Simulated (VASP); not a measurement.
# ScPd3 (Pm-3m) in VASP: vibrations by perturbation theory with PBEsol

Aim: the vibrations by perturbation theory of ScPd3 with PBEsol.

Everything below comes from runs of VASP 6.6.1. Logs are shortened: lines on timing, memory, paths and dates and some standing lists are left out, and cuts for length are marked.

## (1) The cell of the first run

It takes space group Pm-3m (No. 221, cubic). Conventional cell: a = 3.942 Å, b = 3.942 Å, c = 3.942 Å, α = 90.00°, β = 90.00°, γ = 90.00°. Within 3.7 Å of Sc (site symmetry m-3m) lie 12 Pd at 2.79 Å. Pd (site symmetry 4/mmm) has 4 Sc at 2.79 Å and 8 Pd at 2.79 Å within 3.7 Å.

## (2) Vibrations by perturbation theory, PBEsol

Input file INCAR:

```
SYSTEM = ScPd3
  ALGO = Normal
  EDIFF = 1E-8
  ENCUT = 520
  GGA = PS
  IBRION = 8
  ISIF = 2
  ISMEAR = 0
  LASPH = .True.
  LCHARG = .False.
  LREAL = .False.
  LWAVE = .False.
  NELM = 60
  NSW = 1
  PREC = Accurate
  SIGMA = 0.15
```

Input file KPOINTS:

```
k-points
0
Gamma
  8 8 8
  0 0 0
```

Input file POSCAR:

```
ScPd3
1.0
    3.9424153421      0.0000000000      0.0000000000
    0.0000000000      3.9424153421      0.0000000000
    0.0000000000      0.0000000000      3.9424153421
Sc Pd
1 3
Direct
    0.0000000000      0.0000000000      0.0000000000
    0.0000000000      0.5000000000      0.5000000000
    0.5000000000      0.5000000000      0.0000000000
    0.5000000000      0.0000000000      0.5000000000
```

Potentials or basis: VASP PAW PBE potentials, release 64 (Sc_sv, Pd).

On the command line:

```
> cat potpaw_PBE.64/Sc_sv/POTCAR potpaw_PBE.64/Pd/POTCAR > POTCAR
> mpirun -np 1 vasp_std > vasp.out
```

OUTCAR:

```text
SYSTEM = ScPd3
   EDIFF = 1E-8
   ENCUT = 520
   GGA = PS
   IBRION = 8
   ISIF = 2
   ISMEAR = 0
   LASPH = .True.
   LREAL = .False.
   NELM = 60
   NSW = 1
   PREC = Accurate

 ion  position               nearest neighbor table
   1  0.000  0.000  0.000-   2 2.79   3 2.79   4 2.79   2 2.79   4 2.79   2 2.79   3 2.79   2 2.79
                             3 2.79   4 2.79   4 2.79   3 2.79
   2  0.000  0.500  0.500-   1 2.79   3 2.79   4 2.79   1 2.79   3 2.79   1 2.79   4 2.79   1 2.79
                             3 2.79   4 2.79   3 2.79   4 2.79
   3  0.500  0.500  0.000-   1 2.79   2 2.79   4 2.79   2 2.79   4 2.79   1 2.79   4 2.79   4 2.79
                             1 2.79   2 2.79   2 2.79   1 2.79
   4  0.500  0.000  0.500-   1 2.79   2 2.79   3 2.79   1 2.79   3 2.79   2 2.79   3 2.79   3 2.79
                             1 2.79   2 2.79   1 2.79   2 2.79

  LATTYP: Found a simple cubic cell.
 ALAT       =     3.9424153421

  Lattice vectors:

 A1 = (   3.9424153421,   0.0000000000,   0.0000000000)
 A2 = (   0.0000000000,   3.9424153421,   0.0000000000)
 A3 = (   0.0000000000,   0.0000000000,   3.9424153421)

Analysis of symmetry for initial positions (statically):
=====================================================================
 Subroutine PRICEL returns:
 Original cell was already a primitive cell.

 Routine SETGRP: Setting up the symmetry group for a
 simple cubic supercell.

 Subroutine GETGRP returns: Found 48 space group operations
 (whereof 48 operations were pure point group operations)
 out of a pool of 48 trial point group operations.

The static configuration has the point symmetry O_h .

Analysis of symmetry for dynamics (positions and initial velocities):
=====================================================================
 Subroutine PRICEL returns:
 Original cell was already a primitive cell.

 Routine SETGRP: Setting up the symmetry group for a
 simple cubic supercell.

 Subroutine GETGRP returns: Found 48 space group operations
 (whereof 48 operations were pure point group operations)
 out of a pool of 48 trial point group operations.

The dynamic configuration has the point symmetry O_h .

 Subroutine INISYM returns: Found 48 space group operations
 (whereof 48 operations are pure point group operations),
 and found     1 'primitive' translations

----------------------------------------------------------------------------------------

                                     Primitive cell

  volume of cell :      61.2755

  direct lattice vectors                    reciprocal lattice vectors
     3.942415342  0.000000000  0.000000000     0.253651610  0.000000000  0.000000000
     0.000000000  3.942415342  0.000000000     0.000000000  0.253651610  0.000000000
     0.000000000  0.000000000  3.942415342     0.000000000  0.000000000  0.253651610

  length of vectors
     3.942415342  3.942415342  3.942415342     0.253651610  0.253651610  0.253651610

  position of ions in fractional coordinates (direct lattice)
     0.000000000  0.000000000  0.000000000
     0.000000000  0.500000000  0.500000000
     0.500000000  0.500000000  0.000000000
     0.500000000  0.000000000  0.500000000

[... 138 lines left out ...]
      1     -40.2204      2.00000
      2     -18.9533      2.00000
      3     -18.9533      2.00000
      4     -18.9533      2.00000
      5       1.7855      2.00000
      6       3.5402      2.00000
[... 637 lines left out ...]
     23      10.7458      0.00000
     24      10.9886      0.00000

 [... further k-points ...]

------------------------ aborting loop because EDIFF is reached ----------------------------------------

  FORCE on cell =-STRESS in cart. coord.  units (eV):
  Direction    XX          YY          ZZ          XY          YZ          ZX
  --------------------------------------------------------------------------------------
  -------------------------------------------------------------------------------------
  Total        0.0148851      0.0148851      0.0148851     -0.0000000      0.0000000     -0.0000000
  in kB        0.3892022      0.3892022      0.3892022     -0.0000000      0.0000000     -0.0000000
  external PRESSURE =       0.3892022 kB  Pullay stress =       0.0000000 kB

 VOLUME and BASIS-vectors are now :
 -----------------------------------------------------------------------------
  energy-cutoff  :      520.00
  volume of cell :       61.28
      direct lattice vectors                 reciprocal lattice vectors
     3.942415342  0.000000000  0.000000000     0.253651610  0.000000000  0.000000000
     0.000000000  3.942415342  0.000000000     0.000000000  0.253651610  0.000000000
     0.000000000  0.000000000  3.942415342     0.000000000  0.000000000  0.253651610

 POSITION                                       TOTAL-FORCE (eV/Angst)
 -----------------------------------------------------------------------------------
      0.00000      0.00000      0.00000         0.000000      0.000000      0.000000
      0.00000      1.97121      1.97121         0.000000      0.000000      0.000000
      1.97121      1.97121      0.00000         0.000000      0.000000      0.000000
      1.97121      0.00000      1.97121         0.000000      0.000000      0.000000
 -----------------------------------------------------------------------------------
    total drift:                                0.000000      0.000000     -0.000000

  FREE ENERGIE OF THE ION-ELECTRON SYSTEM (eV)
  ---------------------------------------------------
  free  energy   TOTEN  =       -27.9530338044 eV

  energy  without entropy=      -27.9232372370  energy(sigma->0) =      -27.93813552

[... ionic steps 2 to 3 ...]

--------------------------------------- Ionic step        4  -------------------------------------------

------------------------ aborting loop because EDIFF is reached ----------------------------------------

[... ionic steps 5 to 6 ...]

--------------------------------------- Ionic step        7  -------------------------------------------

------------------------ aborting loop because EDIFF is reached ----------------------------------------

--------------------------------------- Ionic step        8  -------------------------------------------

 Free energy of the ion-electron system (eV)
  ---------------------------------------------------
  ---------------------------------------------------
  free energy    TOTEN  =        -0.25946780 eV

  energy without entropy =       -0.25946780

------------------------ aborting loop because EDIFF is reached ----------------------------------------

 INTERNAL STRAIN TENSOR  FOR ION    2  DIRECTION 2   (eV/Angst):
 -----------------------------------------------------------------------------
     0.01755  0.00000  0.00000
     0.00000 -0.00256  0.00000
     0.00000  0.00000 -0.01388

 INTERNAL STRAIN TENSOR FOR ION    4 for displacements in x,y,z  (eV/Angst):
          X           Y           Z          XY          YZ          ZX
  --------------------------------------------------------------------------------
  x     0.00000     0.00000     0.00000     0.00000     0.00000     0.00000
  y     0.00000     0.00000     0.00000     0.00000     0.00000     0.00000
  z     0.00000     0.00000     0.00000     0.00000     0.00000     0.00000

 SECOND DERIVATIVES (NOT SYMMETRIZED)
 ------------------------------------
               1X          1Y          1Z          2X          2Y          2Z          3X          3Y          3Z          4X          4Y          4Z
  1X    -5.537514    0.000000    0.000000    0.004284    0.000000   -0.000000    2.766615    0.000000    0.000000    2.766615   -0.000000   -0.000000
  1Y     0.000000   -5.537514   -0.000000    0.000000    2.766615   -0.000000    0.000000    2.766615   -0.000000    0.000000    0.004284   -0.000000
  1Z     0.000000    0.000000   -5.537514   -0.000000   -0.000000    2.766615   -0.000000   -0.000000    0.004284   -0.000000   -0.000000    2.766615
  2X     0.000952    0.000000   -0.000000   -8.943253   -0.000000    0.000000    4.471150    0.000000    0.000000    4.471150   -0.000000   -0.000000
  2Y     0.000000    2.762043    0.000000    0.000000   -7.414983    0.000000    0.000000    0.181415    0.000000    0.000000    4.471525    0.000000
  2Z     0.000000    0.000000    2.762043    0.000000    0.000000   -7.414983    0.000000    0.000000    4.471525    0.000000    0.000000    0.181415
  3X     2.762043    0.000000    0.000000    4.471525    0.000000    0.000000   -7.414983    0.000000    0.000000    0.181415    0.000000    0.000000
  3Y     0.000000    2.762043    0.000000    0.000000    0.181415    0.000000    0.000000   -7.414983    0.000000    0.000000    4.471525    0.000000
  3Z     0.000000    0.000000    0.000952   -0.000000    0.000000    4.471150   -0.000000    0.000000   -8.943253    0.000000    0.000000    4.471150
  4X     2.762043    0.000000    0.000000    4.471525    0.000000    0.000000    0.181415    0.000000    0.000000   -7.414983    0.000000    0.000000
  4Y     0.000000    0.000952   -0.000000   -0.000000    4.471150   -0.000000    0.000000    4.471150    0.000000   -0.000000   -8.943253    0.000000
  4Z     0.000000    0.000000    2.762043    0.000000    0.000000    0.181415    0.000000    0.000000    4.471525    0.000000    0.000000   -7.414983

 Eigenvectors and eigenvalues of the dynamical matrix
 ----------------------------------------------------

   1 f  =    6.493615 THz    40.800587 2PiTHz  216.603687 cm-1    26.855422 meV
             X         Y         Z           dx          dy          dz
      0.000000  0.000000  0.000000    -0.000000   -0.000000    0.688938
      0.000000  1.971208  1.971208    -0.000000   -0.000000   -0.425603
      1.971208  1.971208  0.000000    -0.000000    0.000000    0.403842
      1.971208  0.000000  1.971208     0.000000    0.000000   -0.425603
[... 71 lines left out ...]
  12 f/i=    0.002242 THz     0.014088 2PiTHz    0.074789 cm-1     0.009273 meV
             X         Y         Z           dx          dy          dz
      0.000000  0.000000  0.000000     0.101458    0.012482   -0.335742
      0.000000  1.971208  1.971208     0.156312    0.019227   -0.517146
      1.971208  1.971208  0.000000     0.156277    0.019227   -0.517263
      1.971208  0.000000  1.971208     0.156277    0.019231   -0.517146

--------------------------------------------------------------------------------------------------------

 ELASTIC MODULI CONTR FROM IONIC RELAXATION (kBar)
 Direction    XX          YY          ZZ          XY          YZ          ZX
 --------------------------------------------------------------------------------
 XX           0.0000      0.0000      0.0000      0.0000      0.0000      0.0000
 YY           0.0000      0.0000      0.0000      0.0000      0.0000      0.0000
 ZZ           0.0000      0.0000      0.0000      0.0000      0.0000      0.0000
 XY           0.0000      0.0000      0.0000      0.0000      0.0000      0.0000
 YZ           0.0000      0.0000      0.0000      0.0000      0.0000      0.0000
 ZX           0.0000      0.0000      0.0000      0.0000      0.0000      0.0000
 --------------------------------------------------------------------------------
```

It took 8.4 min on 1 thread of Intel Xeon Platinum 8488C (Sapphire Rapids), shared host; peak memory 0.52 GiB.

Results:

| Item | Value |
| --- | --- |
| Highest phonon frequency at Γ | 217 cm⁻¹ |

Phonon frequencies in cm⁻¹ (negative: imaginary):
```csv
q point,frequencies
"(0.000, 0.000, 0.000)",0 0 0 139 139 139 167 167 167 217 217 217
```

Caveat: the PAW data sets were made with another functional, which shifts forces and pressure a little.
